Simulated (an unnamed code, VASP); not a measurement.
**Cross-check of Pb (Pb(111) film of 2 layers) between VASP and the unnamed code**

Aim: how closely do two programs agree when they are given the same cell, functional and k mesh? The cell is taken from a series of runs on this material, whose earlier steps may have relaxed, scaled, displaced or heated it; both programs get it as it stands.

Calculated with the unnamed code; plane waves, with VASP 6.6.1 beside it; PBE.

## 1. The structure

The cell holds 2 atoms: 2 Pb. Cell: a = 3.531 Å, b = 3.531 Å, c = 29.516 Å, α = 90.0°, β = 90.0°, γ = 120.0°. It derives from Pb. Vacuum lies along c.

## 2. The unnamed code: zone-centre phonons, PBE

The unnamed code runs on its default PAW (the set named soft_2) files.

Second derivatives magnify differences that forces hide, and they need a tight electronic threshold.

Input file input.yaml:

```yaml
crystal:
  lattice:
    - [3.5309195441, 0.0, 0.0]
    - [-1.7654597721, 3.0578660239, 0.0]
    - [0.0, 0.0, 29.5157663076]
  atoms:
    - { symbol: Pb, position: [0.0, 0.0, 0.1901731783] }
    - { symbol: Pb, position: [0.3333333333, 0.6666666667, 0.2793345368] }
  periodic: [true, true, false]
kpoints:
  mp_grid: { grid: [6, 6, 1] }
hamiltonian:
  xc: pbe
scf:
  occupations: { method: methfessel_paxton, width: 0.2 }
output:
  eigenvalues: true
phonons:
  method: dfpt
  qmesh: [2, 2, 1]
  temperatures: { t_max: 1000, t_step: 50 }
  qpath:
    path:
      - [0.0, 0.0, 0.0]
      - [0.5, 0.0, 0.0]
      - [0.33333333, 0.33333333, 0.0]
      - [0.0, 0.0, 0.0]
    npoints: 10
```

Command:

```sh
dft run input.yaml --threads 4 --pin off --max-ram 16384MiB --backend cpu --events-out ev --progress --plain --runs-dir out
```

Numbers of over 12 decimals in the logs are rounded to 6 here.

Output:

```text
Warning: crystal.symmetry: narrowed to the stabiliser of the run's FFT grids — unitary ops 12 → 6. A phonons.method: dfpt run fills in the rows of the dynamical matrix that it does not solve by its symmetry operations, which is exact only for operations that map its FFT grids onto themselves: filled in by any other, the frequencies could depend on the order in which like atoms are typed, or, by more than the grids' own error, on where the crystal sits among the grids' points. Excluded: 6 operations. The run can therefore solve more perturbations, solve them on more k-points, or both, and cost more. [rest of the remark cut]
Engine: dft, aarch64-unknown-linux-gnu
Pseudopotentials: kind: paw
Pseudopotential: Pb, paw, valence charge 14, recommended cutoff 420 eV (normal), Pb.paw
Functional definition: PBE
  parameter kappa = 0.804
  parameter beta = 0.066725
  exchange = pbe_x(kappa = kappa, mu = beta*pi^2/3)
  correlation = pbe_c(beta = beta)
Crystal: 2 atoms, lattice volume = 318.684 Å³
Basis set: ecut = 420 eV, 6165 PW (Γ), exchange–correlation on 48×48×400 points (8 copies of the dense FFT grid, shifted against one another)
Bands: 18, of which v1, the nominal top of the filled ones, is band 14 counted from 1 (13 counted from 0)
Symmetry: 12 space group operations
k-points: 7 of 36 (irreducible under 6 space group operations, time reversal used)
Non-local potential: Pb, projectors of the file, l = 0: 2, l = 1: 2, l = 2: 2, l = 3: 2
PAW form: soft (Blöchl's): semilocal exchange-correlation on the pseudo side does not see the compensation charge
PAW one-centre angular grid: Pb, 590 points (default); XC on 64 Gauss nodes
Initial density: superposition of atomic densities (neutral atoms: chi_scale 0, normalization atom), corrected by the library's trained network
Initial wavefunctions: pseudopotential atomic-orbital guess
Functional: x = pbe(κ = 0.804, μ = 0.219515), c = pbe(β = 0.066725)
SCF iter   1: F=—  HF=-23812.451735 eV  |F-HF|=—  |Δ(HF+E_count)|=         —  Δρ=7.14e-4  dr2=1.05e-2  ethr=1.77e-3  ⟨swp⟩=11.0  Hψ=964  notcnv=0
preconditioner: auto → LDOS  [insulator: Δε(μ)=0.243 eV  Ē_g=16.146 eV  σ=0.200 eV  W_gap=0.76  n_scr=16 (ndim 8)  ℏωp=11.0 eV  f_vac=0.750  D(μ)=2.41/eV (n_scr^D=10)  ε∞_Penn≈1.5  β→1.0]
SCF iter   2: F=—  HF=-23812.452458 eV  |F-HF|=—  |Δ(HF+E_count)|=   7.24e-4  S|Δr|=    0.00e0  Δρ=7.21e-4  dr2=2.17e-3  ethr=3.74e-5  ⟨swp⟩=3.0  Hψ=324  notcnv=0  defer=2
SCF iter   3: F=—  HF=-23812.452374 eV  |F-HF|=—  |Δ(HF+E_count)|=   8.45e-5  S|Δr|=    0.00e0  Δρ=3.14e-4  dr2=9.02e-4  ethr=7.76e-6  ⟨swp⟩=3.3  Hψ=297  notcnv=0  defer=2
SCF iter   4: F=—  HF=-23812.452233 eV  |F-HF|=—  |Δ(HF+E_count)|=   1.41e-4  S|Δr|=    0.00e0  Δρ=1.27e-4  dr2=2.05e-4  ethr=3.22e-6  ⟨swp⟩=2.6  Hψ=234  notcnv=0  defer=2
SCF iter   5: F=—  HF=-23812.452202 eV  |F-HF|=—  |Δ(HF+E_count)|=   3.04e-5  S|Δr|=    0.00e0  Δρ=3.49e-5  dr2=1.84e-5  ethr=7.33e-7  ⟨swp⟩=3.1  Hψ=243  notcnv=0  defer=2
SCF iter   6: F=—  HF=-23812.452196 eV  |F-HF|=—  |Δ(HF+E_count)|=   6.09e-6  S|Δr|=    0.00e0  Δρ=7.68e-6  dr2=8.20e-7  ethr=6.57e-8  ⟨swp⟩=3.9  Hψ=261  notcnv=0  defer=2
SCF iter   7: F=—  HF=-23812.452181 eV  |F-HF|=—  |Δ(HF+E_count)|=   1.49e-5  S|Δr|=    0.00e0  Δρ=1.75e-6  dr2=1.36e-8  ethr=2.93e-9  ⟨swp⟩=3.3  Hψ=278  notcnv=0  defer=2
SCF iter   8: F=—  HF=-23812.452181 eV  |F-HF|=—  |Δ(HF+E_count)|=   6.24e-9  S|Δr|=    0.00e0  Δρ=1.81e-7  dr2=2.51e-10  ethr=4.87e-11  ⟨swp⟩=3.3  Hψ=293  notcnv=0  defer=2
SCF iter   9: F=—  HF=-23812.452181 eV  |F-HF|=—  |Δ(HF+E_count)|=  6.44e-10  S|Δr|=    0.00e0  Δρ=4.79e-8  dr2=1.30e-11  ethr=1.00e-12  ⟨swp⟩=3.3  Hψ=250  notcnv=0  defer=2
SCF iter  10: F=-23812.452181 eV  HF=-23812.452181 eV  |F-HF|=2.18e-11  |Δ(HF+E_count)|=  6.18e-11  S|Δr|=    0.00e0  Δρ=1.35e-8  dr2=1.69e-12  ethr=1.00e-12  ⟨swp⟩=14.6  Hψ=1042  notcnv=0
SCF 1 converged in 10 iterations: F = -23812.452181 eV  dr2 = 1.69e-12
  greatest PAW one-centre occupation: 0.978 electrons in one spin orbital (limit 2), on the Pb atom at site 1 (counted from 0), in its partial waves of l = 2
NSCF: frozen V_eff on 7 k-points
WARN: eigensolver did not converge in 2 slots of this pass, the one above among them; of largest residual over every band (k=2): 1 band(s) unlocked (lowest unlocked band 17, counted from 0; max residual 2.69e-3 eV among the unlocked bands, 2.69e-3 eV over every band); of lowest unlocked band (k=1): band 17
NSCF: frozen V_eff on 13 k-points
DFPT response loops at q = (0, 0, 0) (fractional): preconditioner auto → none (partly filled bands, converged f_vac=0.750); β = 0.50; Broyden in place of MSR1
NSCF: frozen V_eff on 26 k-points
DFPT response loops at q = (0, -0.5, 0) (fractional): mixed as the last ones told, above
SCF converged after 10 iterations
Stability not checked: this state was not tested for a lower state beside it, because cold or Methfessel-Paxton smearing, or corrected tetrahedra, fill the levels in a way that the test cannot read (fill_not_monotonic; see scf.lower_state_search)
Free energy (F): -23812.452181 eV
Harris-Foulkes:  -23812.452181 eV  (|F-HF|=2.18e-11)
Internal energy: -23812.441256 eV  (E = F + TS)
E sigma→0 (E₀):  -23812.449450 eV
Entropy (-TS):   -0.010926 eV (-5.463 meV/atom)
Fermi energy:    -3.599227 eV
--- Per-component energies (eV) ---
  E_band       = -483.258098
  E_kinetic    = 577.180956
  E_local      = -39923.055523  (includes V_loc(G=0)·N_el)
  E_nonlocal   = 699.022590
  E_hartree    = 19548.612422
  E_xc         = -440.686983
  E_vxc        = -263.770568  (∫ρ·V_xc dr)
  E_paw        = -20811.323700  (= ΣΔE_a)
  E_vpaw       = -669.860357  (= ΣTr[D̂ρ^β])
  E_aug_tail   = 0.000099  (compensation charges beyond the density's cutoff)
  E_ewald      = 16537.808883
  E_smearing   = -0.010926  (= −TS)
  E_closure    = 0.000000  (closes the sum)
  Σ components = -23812.452181   (vs F -23812.452181, Δ=0.00e0)
--- Band table (eV; the first three rows and the last of 7) ---
  k-point 0: bands = [... 10 lower, -14.9994, -12.5859, -6.2011, -2.2901, -0.4109 (-0.4187°), 0.1338 (-0.0051°), 0.7477, 1.2098]
  k-point 1: bands = [... 10 lower, -14.5325, -12.1953, -5.7131, -2.2917, -1.1143 (-1.1143°), -0.0540 (-0.0582°), 0.4130, 0.6057]
  k-point 2: bands = [... 10 lower, -13.1835, -11.1767, -5.5685, -4.6565, -3.2188, -0.7490, -0.7272, 1.3251]
  k-point 6: bands = [... 10 lower, -10.8422, -10.8422, -5.9735, -5.1873, -5.1873, -3.7739, -1.0004, -1.0004]
  ° read free of the cell's end (the report's vacuum.weakly_bound_levels)
--- Phonons (Γ-DFPT): 4 representative perturbations + reference (Σ response iterations 18) ---
  ASR residual: 1.716e-4 → 0.000e0 eV/Å²; symmetrization residual: 1.428e-5 eV/Å²
  The last average, over the group as it would stand without the narrowing to the FFT grids, took up to 1.776e-15 eV/Å² of the zone centre's force constants
  ASR residual per site (eV/Å²): 1.72e-4 1.70e-4
  Γ frequencies (cm⁻¹): 0.00 0.00 0.00 42.29 42.29 95.06
--- Phonons (arbitrary-q DFPT): 2 irreducible q on the 2×2×1 mesh ---
  q = [0.0000, 0.0000, 0.0000] (star 1, of the zone-centre solve; hermiticity 8.29e-6, symmetrization 2.46e-11, taken by the last average 5.16e-16): -0.00 0.00 0.00 42.29 42.29 95.06
  q = [0.0000, -0.5000, 0.0000] (star 3, 6 solved perturbations on 13 of 36 k-point pairs; hermiticity 4.42e-5, symmetrization 4.48e-5, taken by the last average 4.45e-6): -26.67 26.79 30.13 46.91 77.61 80.06
  sum rule: each row above includes the acoustic sum rule's correction from the zone centre's row sums; it moved no ω² by more than (0.47 cm⁻¹)²
  mesh force constants: q→R imaginary residual 2.77e-17; ASR residual 1.716e-4 → 0.000e0 eV/Å²; symmetrization residual 1.998e-15 eV/Å²
  interpolated dispersion: 31 rows × 6 modes
  density of states and harmonic sums: on the 20×20×1 q-mesh, interpolated from the force constants of a 2×2×1 supercell (no non-analytic term)
  largest difference from the sums on the solved wave vectors: F 1.96e-1 eV, S 2.48e-4 and C_V 5.21e-5 eV/K
  zero-point energy: 0.015451 eV/cell   skipped modes (ω ≤ 0): 41, of them read as no rigid motion or as one in doubt: 38 (8.925e-1 modes/cell left out, lowest -26.67 cm⁻¹)   left out of the sums: 1.50e-1 of the cell's modes: C_V's classical limit lies that fraction below 3 k_B per atom; for a crystal, a wire or a layer, F and S can be off by more, and a phonons.interpolated_qmesh denser along its periods is the remedy for the sampling
```

Wall time 23 s (4 threads of Arm Neoverse V1, shared host); peak memory 0.91 GiB.

Reading the cycles: dr2 is the Hartree energy of the density residual (eV), the measure of convergence; HF is the Harris–Foulkes estimate of the energy, which meets the free energy F at convergence.

[end of part 1 of 2]

[Lines on the potential files, build, host, timing and source positions are cut from VASP's logs without a mark.]

[Logs are printed without paths, hosts, clocks, repeated set-up lines and the standing remarks that a program may print on its own settings, such as how far it seeks lower states.]

[Hosts, paths, dates, database ids (printed as entryN), source tags and the programs' standing remarks are cut or masked in the printed files.]

[VASP runs that did not converge can be left out without a line of their own.]
